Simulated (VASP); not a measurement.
Computed with revPBE GGA, VASP's PBE PAW potentials (set 64) (plane waves; VASP).

A VASP calculation is set up with these files.

### POSCAR
```
Cu3Au
1
    3.7740572063     0.0000000000     0.0000000000
    0.0000000000     3.7740572063     0.0000000000
    0.0000000000     0.0000000000     3.7740572063
Cu Au
3 1
Direct
  0.0000000000   0.5000000000   0.5000000000
  0.5000000000   0.0000000000   0.5000000000
  0.5000000000   0.5000000000   0.0000000000
  0.0000000000   0.0000000000   0.0000000000
```

INCAR:
```
! general
SYSTEM   =  Cu3Au
PREC     =  Accurate
ENCUT    =  520
LREAL    =  F
LASPH    =  T   ! aspherical one-centre terms

! electronic loop
EDIFF    =  1E-7
NELM     =  100
ALGO     =  Normal
LMAXMIX  =  6   ! l cut-off of mixed one-centre charges

! smearing
ISMEAR   =  1
SIGMA    =  0.1

! functional
GGA      =  RE   ! revPBE

! ions
ISIF     =  2   ! forces and stress, cell fixed

! output
LWAVE    =  F
LCHARG   =  F
```

### KPOINTS
```
Automatic mesh
0
Gamma
8 8 8
0 0 0
```

POTCAR, in this order: Cu Au (PBE.64 set). Program: vasp_std.

Output

**OSZICAR**
```
       N       E                     dE             d eps       ncg     rms          rms(c)
DAV:   1     0.361043299110E+03    0.36104E+03   -0.20730E+04  1876   0.274E+03
DAV:   2     0.202530638045E+02   -0.34079E+03   -0.33163E+03  1826   0.449E+02
DAV:   3    -0.142628551586E+02   -0.34516E+02   -0.33270E+02  2294   0.180E+02
DAV:   4    -0.153224151538E+02   -0.10596E+01   -0.10534E+01  2484   0.360E+01
DAV:   5    -0.153330716858E+02   -0.10657E-01   -0.10646E-01  2598   0.311E+00    0.148E+01
DAV:   6    -0.140140018901E+02    0.13191E+01   -0.24374E+01  2076   0.112E+02    0.719E+00
DAV:   7    -0.129828528515E+02    0.10311E+01   -0.63927E+00  2244   0.830E+01    0.480E+00
DAV:   8    -0.129769535479E+02    0.58993E-02   -0.43191E-01  2508   0.794E+00    0.321E+00
DAV:   9    -0.129824873762E+02   -0.55338E-02   -0.31569E-01  2798   0.137E+01    0.202E+00
DAV:  10    -0.129511669249E+02    0.31320E-01   -0.15362E-01  2958   0.107E+01    0.174E-01
DAV:  11    -0.129521326278E+02   -0.96570E-03   -0.14065E-02  2612   0.141E+00    0.232E-01
DAV:  12    -0.129519585160E+02    0.17411E-03   -0.36383E-04  2760   0.239E-01    0.909E-02
DAV:  13    -0.129519124438E+02    0.46072E-04   -0.21418E-04  2726   0.160E-01    0.172E-02
DAV:  14    -0.129519123329E+02    0.11090E-06   -0.17046E-05  2118   0.434E-02    0.101E-02
DAV:  15    -0.129519124142E+02   -0.81292E-07   -0.43474E-07  1772   0.876E-03
   1 F= -.12951912E+02 E0= -.12951684E+02  d E =-.684846E-03
```

### OUTCAR
```
------------------------ aborting loop because EDIFF is reached ----------------------------------------
  FORCE on cell =-STRESS in cart. coord.  units (eV):
  Direction    XX          YY          ZZ          XY          YZ          ZX
  --------------------------------------------------------------------------------------
  Total        1.5560606      1.5560606      1.5560606      0.0000000     -0.0000000      0.0000000
  in kB       46.3779607     46.3779607     46.3779607      0.0000000     -0.0000000      0.0000000
  external PRESSURE =      46.3779607 kB  Pullay stress =       0.0000000 kB
  volume of cell :       53.76
      direct lattice vectors                 reciprocal lattice vectors
     3.774057206  0.000000000  0.000000000     0.264966837  0.000000000  0.000000000
     0.000000000  3.774057206  0.000000000     0.000000000  0.264966837  0.000000000
     0.000000000  0.000000000  3.774057206     0.000000000  0.000000000  0.264966837
  FREE ENERGIE OF THE ION-ELECTRON SYSTEM (eV)
  ---------------------------------------------------
  free  energy   TOTEN  =       -12.9519124142 eV

  energy  without entropy=      -12.9512275679  energy(sigma->0) =      -12.95168413
```
(Selected blocks of OUTCAR.)

File OUTCAR:
```
 val. band max:        8.1030931514   @ k =   0.3750   0.3750   0.1250

 cond. band min:       8.1890579589   @ k =   0.3750   0.3750   0.2500


 Fermi energy:         8.1635035988

 k-point     1 :       0.0000    0.0000    0.0000
  band No.  band energies     occupation
      1      -1.3590      2.00000
      2       1.8510      2.00000
      3       1.8510      2.00000
      4       2.6531      2.00000
      5       2.6531      2.00000
      6       2.6531      2.00000
      7       3.6630      2.00000
      8       5.0560      2.00000
      9       5.0560      2.00000
     10       5.0560      2.00000
     11       5.8782      2.00000
     12       5.8782      2.00000
     13       6.4550      2.00000
     14       6.4773      2.00000
     15       6.4773      2.00000
     16       6.5930      2.00000
     17       6.5930      2.00000
     18       6.5930      2.00000
     19       6.7172      2.00000
     20       6.7172      2.00000
     21       6.7172      2.00000
     22       9.3993     -0.00000
     23       9.3993     -0.00000
     24       9.3993     -0.00000
     25      13.9443      0.00000
     26      15.4903      0.00000

 k-point     2 :       0.1250    0.0000    0.0000
  band No.  band energies     occupation
      1      -1.1743      2.00000
      2       1.9182      2.00000
      3       1.9374      2.00000
      4       2.6894      2.00000
      5       2.6959      2.00000
      6       2.6959      2.00000
      7       3.7069      2.00000
      8       5.0087      2.00000
      9       5.0906      2.00000
     10       5.0906      2.00000
     11       5.8162      2.00000
     12       5.8997      2.00000
     13       6.3160      2.00000
     14       6.3160      2.00000
     15       6.3962      2.00000
     16       6.4014      2.00000
     17       6.4460      2.00000
     18       6.5620      2.00000
     19       6.5620      2.00000
     20       6.5931      2.00000
     21       6.7170      2.00000
     22       8.3928     -0.00555
...
```

Unless said otherwise, spin-orbit coupling is left out, though it shifts the bands of the heavy elements here.

The compound is Cu3Au in the L1_2 structure. This cell is one point of a volume scan, at 0.97 of the reference volume.
